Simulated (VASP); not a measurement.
Data:

```xyz
3
Lattice="0.0000 2.5429 2.5429 2.5429 0.0000 2.5429 2.5429 2.5429 0.0000" Properties=species:S:1:pos:R:3 pbc="T T T"
Cd     0.0000     0.0000     0.0000
F      1.2714     1.2714     1.2714
F      3.8143     3.8143     3.8143
```

Method: PBEsol GGA, VASP's PBE PAW potentials (set 64) (plane waves; VASP). Settings: 620 eV cut-off, 8×8×8 Γ-centred mesh, Gaussian smearing of 0.050 eV, potentials Cd F.

Energy and stress use the plane-wave basis of the starting cell.

Task: The ions, cell shape and volume at an external pressure of 45.0 GPa are relaxed. Predict the relaxed structure.

Result: 
```xyz
3
Lattice="0.0000 2.4962 2.4962 2.4962 0.0000 2.4962 2.4962 2.4962 0.0000" Properties=species:S:1:pos:R:3 pbc="T T T"
Cd     2.4962     0.0000     2.4962
F      1.2481     1.2481     1.2481
F      3.7443     3.7443     3.7443
```
Space group Fm-3m (225), at a tolerance of 0.03 Å.

Task: How do energy and volume change from the first to the last step?

Result: The energy (σ→0) changes by +137.2 meV/atom and the volume by -5.4 %, in 4 ionic steps.

The compound is CdF2 in the fluorite structure. This run relaxes it under an external pressure of 45 GPa. Symmetry was kept, so distortions that lower it aren't found.
